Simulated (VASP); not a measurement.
# LaSb (Imm2) in VASP: notebook, part 2 of 2

VASP 6.6.1. The steps go on from the part before.

## 3. Single point, PBE (shear xy strain +1.9%)

INCAR reads:

```
  PREC = Accurate
  ENCUT = 520
  EDIFF = 1E-7
  ISMEAR = -1
  SIGMA = 0.02
  LREAL = False
  LASPH = True
  NELM = 100
  ALGO = Normal
  ISIF = 2
  LWAVE = False
  LCHARG = False
  GGA = PE
  NBANDS = 15
```

KPOINTS reads:

```
regular mesh
0
Gamma
  6 6 6
```

POSCAR reads:

```
LaSb
1.0
    0.0349149355      3.6369724434      3.6369724434
    3.6369724434      0.0349149355      3.6369724434
    3.6718873788      3.6718873788     -0.0000000001
La Sb
1 1
Direct
    0.0021482158      0.0021482158     -0.0021482158
    0.2478517842      0.2478517842      0.2521482158
```

Potentials or basis: VASP PAW PBE potentials, release 64 (La, Sb).

The run is started by

```bash
> cat potpaw_PBE.64/La/POTCAR potpaw_PBE.64/Sb/POTCAR > POTCAR
> mpirun -np 1 vasp_std > vasp.out
```

OUTCAR:

```text
PREC = Accurate
   ENCUT = 520
   EDIFF = 1E-7
   ISMEAR = -1
   LREAL = False
   LASPH = True
   NELM = 100
   ISIF = 2
   GGA = PE

 ion  position               nearest neighbor table
   1  0.002  0.002  0.998-   2 3.15   2 3.15   2 3.15   2 3.15
   2  0.248  0.248  0.252-   1 3.15   1 3.15   1 3.15   1 3.15

  LATTYP: Found a body centered orthorhombic cell.
 ALAT       =     5.0940785801
 B/A-ratio  =     1.0193861066
 C/A-ratio  =     1.4279216099

  Lattice vectors:

 A1 = (   3.6369724433,   0.0349149354,  -3.6369724435)
 A2 = (  -3.6369724434,  -0.0349149355,  -3.6369724434)
 A3 = (   0.0349149355,   3.6369724434,   3.6369724434)

Analysis of symmetry for initial positions (statically):
=====================================================================
 Subroutine PRICEL returns:
 Original cell was already a primitive cell.

 Routine SETGRP: Setting up the symmetry group for a
 body centered orthorhombic supercell.

 Subroutine GETGRP returns: Found  4 space group operations
 (whereof  4 operations were pure point group operations)
 out of a pool of  8 trial point group operations.

The static configuration has the point symmetry C_2v.

Analysis of symmetry for dynamics (positions and initial velocities):
=====================================================================
 Subroutine PRICEL returns:
 Original cell was already a primitive cell.

 Routine SETGRP: Setting up the symmetry group for a
 body centered orthorhombic supercell.

 Subroutine GETGRP returns: Found  4 space group operations
 (whereof  4 operations were pure point group operations)
 out of a pool of  8 trial point group operations.

The dynamic configuration has the point symmetry C_2v.

 Subroutine INISYM returns: Found  4 space group operations
 (whereof  4 operations are pure point group operations),
 and found     1 'primitive' translations

----------------------------------------------------------------------------------------

                                     Primitive cell

  volume of cell :      96.2077

  direct lattice vectors                    reciprocal lattice vectors
     0.034914936  3.636972443  3.636972443    -0.138809555  0.138809555  0.137476983
     3.636972443  0.034914936  3.636972443     0.138809555 -0.138809555  0.137476983
     3.671887379  3.671887379 -0.000000000     0.136169754  0.136169754 -0.137476983

  length of vectors
     5.143574259  5.143574259  5.192832931     0.239658311  0.239658311  0.236610069

  position of ions in fractional coordinates (direct lattice)
     0.002148216  0.002148216  0.997851784
     0.247851784  0.247851784  0.252148216

  ion indices of the primitive-cell ions
   primitive index   ion index
                 1           1
                 2           2

----------------------------------------------------------------------------------------

 KPOINTS: regular mesh

Automatic generation of k-mesh.
[... 26 lines left out ...]
  0.500000  0.000000  0.000000      2.000000
  0.166667  0.166667 -0.000000      2.000000
  0.333333  0.166667 -0.000000      4.000000
[... 16 lines left out ...]
 -0.166667  0.333333  0.166667      4.000000
  0.500000  0.500000  0.166667      4.000000
 [... further k-points ...]
   k-points           NKPTS =     46   k-points in BZ     NKDIM =     46   number of bands    NBANDS=     15
   number of dos      NEDOS =    301   number of ions     NIONS =      2
   total plane-waves  NPLWV =  64000
   dimension x,y,z NGX =    40 NGY =   40 NGZ =   40
   dimension x,y,z NGXF=    80 NGYF=   80 NGZF=   80
   ions per type =               1   1
   NGX,Y,Z   is equivalent  to a cutoff of  12.93, 12.93, 12.81 a.u.
   NGXF,Y,Z  is equivalent  to a cutoff of  25.86, 25.86, 25.61 a.u.
 SYSTEM =  unknown system
   PREC   = accura    normal or accurate (medium, high low for compatibility)
   ISTART =      0    job   : 0-new  1-cont  2-samecut
   ICHARG =      2    charge: 1-file 2-atom 10-const
   ISPIN  =      1    spin polarized calculation?
   LNONCOLLINEAR =      F non collinear calculations
   LSORBIT =      F    spin-orbit coupling
   LASPH  =      T    aspherical Exc in radial PAW
   ENCUT  =  520.0 eV  38.22 Ry    6.18 a.u.   9.56  9.56  9.66*2*pi/ulx,y,z
   NELM   =    100;   NELMIN=  2; NELMDL= -5     # of ELM steps
   EDIFF  = 0.1E-06   stopping-criterion for ELM
   LREAL  =      F    real-space projection
   EDIFFG = 0.1E-05   stopping-criterion for IOM
   NSW    =      0    number of steps for IOM
   IBRION =     -1    ionic relax: 0-MD 1-quasi-New 2-CG
   NFREE  =      0    steps in history (QN), initial steepest desc. (CG)
   ISIF   =      2    stress and relaxation
   ISYM   =      2    0-nonsym 1-usesym 2-fastsym
   POTIM  = 0.5000    time-step for ionic-motion
   TEBEG  =    0.0;   TEEND  =   0.0 temperature during run
   PSTRESS=    0.0 pullay stress
   NELECT =      16.0000    total number of electrons
   NUPDOWN=      -1.0000    fix difference up-down
   EMIN   =  10.00;   EMAX   =-10.00  energy-range for DOS
   EFERMI =   0.00;   METHOD = LEGACY
   ISMEAR =    -1;   SIGMA  =   0.02  broadening in eV -4-tet -1-fermi 0-gaus
   EFERMI_NEDOS =   21; number of points for ismear=-14 and -15
   IALGO  =     38    algorithm
   IMIX   =      4    mixing-type and parameters
     AMIX     =   0.40;   BMIX     =  1.00
     AMIX_MAG =   1.60;   BMIX_MAG =  1.00
  volume/ion in A,a.u.               =      48.10       324.62
  Fermi-wavevector in a.u.,A,eV,Ry     =   0.900281  1.701285 11.027606  0.810506
  Thomas-Fermi vector in A             =   2.023219
   LORBIT       =      0    0 simple, 1 ext, 2 COOP (PROOUT), +10 PAW based schemes
   GGA     = PE    functional components
   LHFCALC =     F    Hartree Fock is set to
   AEXX    =    0.0000 exact exchange contribution
   IVDW    =     0    specifies the selected vdW correction
   LEPSILON=     F    determine dielectric tensor
   LRPA    =     F    only Hartree local field effects (RPA)
 non-spin polarized calculation
  energy-cutoff  :      520.00
  volume of cell :       96.21
 maximum number of plane-waves:      2637
 NGX is ok and might be reduce to    40
   NGX = 19   NGY = 19   NGZ = 19

 number of electron      16.0000000 magnetization

 Free energy of the ion-electron system (eV)
  ---------------------------------------------------
  ext. energy  EPLUGINS =         0.00000000
  ---------------------------------------------------
  free energy    TOTEN  =       -10.49010700 eV

  energy without entropy =      -10.49010700  energy(sigma->0) =      -10.49010700

 E-fermi :   3.8386     XC(G=0):  -7.7305

 val. band max:        3.3398038844   @ k =   0.5000   0.5000   0.0000
 cond. band min:       4.6479784230   @ k =  -0.3333   0.5000   0.1667
 fundamental gap:      1.3081745387
 Fermi energy:         3.8385594846

 k-point     1 :       0.0000    0.0000    0.0000
  band No.  band energies     occupation
      1     -29.2205      2.00000
      2     -12.8846      2.00000
      3     -12.8843      2.00000
      4     -12.8836      2.00000
      5      -4.4495      2.00000
      6       2.3795      2.00000
      7       2.4157      2.00000
      8       2.4544      2.00000
      9       4.9531      0.00000
     10       5.5155      0.00000
     11       5.5192      0.00000
     12       5.5234      0.00000
     13       5.5952      0.00000
     14       5.5970      0.00000
[... 401 lines left out ...]
      2     -12.9990      2.00000
      3     -12.9265      2.00000
      4     -12.9145      2.00000
      5      -3.9017      2.00000
      6       1.8239      2.00000
      7       3.0167      2.00000
      8       3.1708      2.00000
      9       4.7544      0.00000
     10       5.4185      0.00000
     11       5.4644      0.00000
     12       5.5180      0.00000
     13       5.5391      0.00000
     14       5.6031      0.00000
     15       5.6570      0.00000

 [... further k-points ...]

------------------------ aborting loop because EDIFF is reached ----------------------------------------

  FORCE on cell =-STRESS in cart. coord.  units (eV):
  Direction    XX          YY          ZZ          XY          YZ          ZX
  --------------------------------------------------------------------------------------
  -------------------------------------------------------------------------------------
  Total        0.0546457      0.0546457      0.0486026     -0.0443969      0.0000000      0.0000000
  in kB        0.9100313      0.9100313      0.8093938     -0.7393549      0.0000000      0.0000000
  external PRESSURE =       0.8764855 kB  Pullay stress =       0.0000000 kB

 VOLUME and BASIS-vectors are now :
 -----------------------------------------------------------------------------
  energy-cutoff  :      520.00
  volume of cell :       96.21
      direct lattice vectors                 reciprocal lattice vectors
     0.034914936  3.636972443  3.636972443    -0.138809555  0.138809555  0.137476983
     3.636972443  0.034914936  3.636972443     0.138809555 -0.138809555  0.137476983
     3.671887379  3.671887379 -0.000000000     0.136169754  0.136169754 -0.137476983

 POSITION                                       TOTAL-FORCE (eV/Angst)
 -----------------------------------------------------------------------------------
      3.67189      3.67189      0.01563         0.000000      0.000000      0.003856
      1.83594      1.83594      1.80286        -0.000000     -0.000000     -0.003856
 -----------------------------------------------------------------------------------
    total drift:                                0.000000      0.000000      0.000670

  FREE ENERGIE OF THE ION-ELECTRON SYSTEM (eV)
  ---------------------------------------------------
  free  energy   TOTEN  =       -10.4901069982 eV

  energy  without entropy=      -10.4901069982  energy(sigma->0) =      -10.49010700
```

OSZICAR:

```text
N       E                     dE             d eps       ncg     rms          rms(c)
DAV:   1     0.142575193253E+03    0.14258E+03   -0.52178E+03  1380   0.110E+03
DAV:   2     0.595171725678E+01   -0.13662E+03   -0.12757E+03  1873   0.177E+02
DAV:   3    -0.982622206053E+01   -0.15778E+02   -0.15452E+02  1917   0.102E+02
DAV:   4    -0.108430551705E+02   -0.10168E+01   -0.10138E+01  2519   0.216E+01
DAV:   5    -0.108666129996E+02   -0.23558E-01   -0.23540E-01  1917   0.326E+00    0.364E+00
DAV:   6    -0.105198611238E+02    0.34675E+00   -0.75570E-01  1863   0.346E+00    0.234E+00
DAV:   7    -0.104771764470E+02    0.42685E-01   -0.43914E-01  2202   0.306E+00    0.104E+00
DAV:   8    -0.104897870206E+02   -0.12611E-01   -0.77741E-02  2712   0.234E+00    0.266E-01
DAV:   9    -0.104896536901E+02    0.13333E-03   -0.14217E-02  2725   0.974E-01    0.137E-01
DAV:  10    -0.104898894582E+02   -0.23577E-03   -0.16464E-03  1865   0.209E-01    0.613E-02
DAV:  11    -0.104900714935E+02   -0.18204E-03   -0.99736E-04  2460   0.204E-01    0.269E-02
DAV:  12    -0.104901005337E+02   -0.29040E-04   -0.16387E-04  2361   0.104E-01    0.134E-02
DAV:  13    -0.104901061337E+02   -0.56000E-05   -0.16239E-05  1655   0.250E-02    0.332E-03
DAV:  14    -0.104901067942E+02   -0.66046E-06   -0.55916E-06  2475   0.135E-02    0.238E-03
DAV:  15    -0.104901069467E+02   -0.15258E-06   -0.91259E-07  2347   0.689E-03    0.829E-04
DAV:  16    -0.104901069982E+02   -0.51485E-07   -0.29283E-08  1411   0.161E-03
   1 F= -.10490107E+02 E0= -.10490107E+02  d E =-.641325E-12
```

Wall time 35 s (1 thread of Intel Xeon 6975P-C (Granite Rapids), shared host); peak memory 0.3 GiB.

Results:

- Free energy: -10.4901 eV
- Pressure: 0.1 GPa
- Largest force: 0.004 eV/Å
- Band gap on the k mesh: 1.31 eV (least direct gap 1.32 eV)

Forces in eV/Å, atoms in the order of the input:
```
La   0.000  0.000  0.004
Sb   0.000  0.000 -0.004
```

Stress tensor (GPa, compression positive):
```
 0.09 -0.07  0.00
-0.07  0.09  0.00
 0.00  0.00  0.08
```

Caveat: the cell differs from its parent crystal (shear xy strain +1.9%); the cell is a generated zincblende structure, which needn't be the stable form of LaSb; spin-orbit coupling is left out, which moves the levels of the heavy elements. A k mesh can miss the band edges.
